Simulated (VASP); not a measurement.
# AlH₃S: constrained molecular dynamics

AlH₃S, molecule in box, 5 atoms in the cell. PBE, constrained or biased molecular dynamics; PAW potentials Al, S, H (PBE set).

Held coordinates: R 1 3.

## Input

INCAR:
```
  PREC = Normal
  EDIFF = 1E-5
  LREAL = False
  ALGO = Normal
  NELMIN = 4
  ISYM = 0
  LWAVE = False
  LCHARG = False
  IBRION = 0
  ISIF = 2
  TEBEG = 400
  POTIM = 1.0
  RANDOM_SEED = 75852 0 0
  ENCUT = 260
  ISMEAR = 0
  SIGMA = 0.02
  MDALGO = 2
  SMASS = 0
  LBLUEOUT = True
  NSW = 40
```

KPOINTS:
```
k-points
0
Gamma
  1 1 1
```

ICONST:
```
R 1 3 0
R 1 2 7
A 3 1 2 7
M 1 3 2 7
P 1 3 1 2 7
W 1 3 1.89 9 14 7
cX 1 7
X 3 7
T 3 1 2 5 7
```

POSCAR:
```
AlH3S
1.0
   10.0000000000      0.0000000000      0.0000000000
    0.0000000000      9.0000000000      0.0000000000
    0.0000000000      0.0000000000      9.0000000000
Al S H
1 1 3
Direct
    0.4394900100      0.4903166600      0.5053555500
    0.6140100000      0.4593277800      0.6473888900
    0.3029300000      0.4252166700      0.5645555500
    0.4569899900      0.5747833300      0.3526111100
    0.6970700000      0.5294277700      0.5532111100
```

Commands:
```
cat potpaw_PBE.64/Al/POTCAR potpaw_PBE.64/S/POTCAR potpaw_PBE.64/H/POTCAR > POTCAR
mpirun -np 1 vasp_gam > vasp.out
```

## Result

- Mean force dA/dxi (eV per unit): -0.21

The thermostat is set to 400 K; after its first fifth the run averages 446 K.

The constraints are off by 4.9e-06 at most, with SHAKETOL = 1e-05.

ICONST:
```
R 1 3 0
R 1 2 7
A 3 1 2 7
M 1 3 2 7
P 1 3 1 2 7
W 1 3 1.89 9 14 7
cX 1 7
X 3 7
T 3 1 2 5 7
```

REPORT:
```
MDALGO =   2
               SCALING =       0
                 CNEXP =     9.000   14.000
           EQUI_REGIME =      0
          SHAKEMAXITER =      1000
              SHAKETOL =   0.100000E-04
          SHAKETOLSOFT =   0.100000E-04
              SHAKESCA =    2.00000000
           RANDOM_SEED =             75852                0                0

   original number of atomic DOF:         12
   number of independent constraints:      1
   number of active DOF:                  11

========================================
         MD step No.       1
========================================

  Atomic velocities initialized by STEP_tb

  >Monit_coord
   mc> R          2.18118
   mc> A          2.03408
   mc> M          1.02128
   mc> P          0.72374
   mc> W          0.87231
   mc> cX         4.39490
   mc> X          0.30293
   mc> T          3.14155

  SHAKE converged in   14 steps

  >Const_coord
   cc> R    1.57861   1.57862  0.268600E-05

  >Blue_moon
        lambda        |z|^(-1/2)    GkT           |z|^(-1/2)*(lambda+GkT)
   b_m> -0.219877E+01  0.981968E+00 -0.322798E-14 -0.215913E+01

  >Energies
[... 60 lines left out ...]
   mc> P          0.70212
   mc> W          0.87231
   mc> cX         4.24182
   mc> X          0.32814
   mc> T          2.82792

  SHAKE converged in   10 steps

  >Const_coord
   cc> R    1.57861   1.57862  0.281232E-05

  >Blue_moon
        lambda        |z|^(-1/2)    GkT           |z|^(-1/2)*(lambda+GkT)
   b_m> -0.143629E+00  0.981968E+00 -0.117020E-13 -0.141039E+00

  >Energies
                    E_tot             E_pot             E_kin               EPS                ES
   e_b>   -0.17699038E+02   -0.17790819E+02    0.15367306E+00    0.17157310E-01   -0.78842453E-01

  >Temperature
               T_sim     T_inst
   tmprt>    400.000    324.235

  >Thermostat:
           s(n+1) sdot(n+1)      s(n)   sdot(n)        Qs
   s_b>  -0.17704   0.02981  -0.20794   0.03199   0.00323

           RANDOM_SEED =             75852               30                0
```

Limits: the run is only 0.04 ps long, so its averages are rough.

VASP 6.6.1 took 77 s on 1 core (Intel Xeon Platinum 8259CL @ 2.50GHz (Skylake/Cascade Lake)), a shared host.
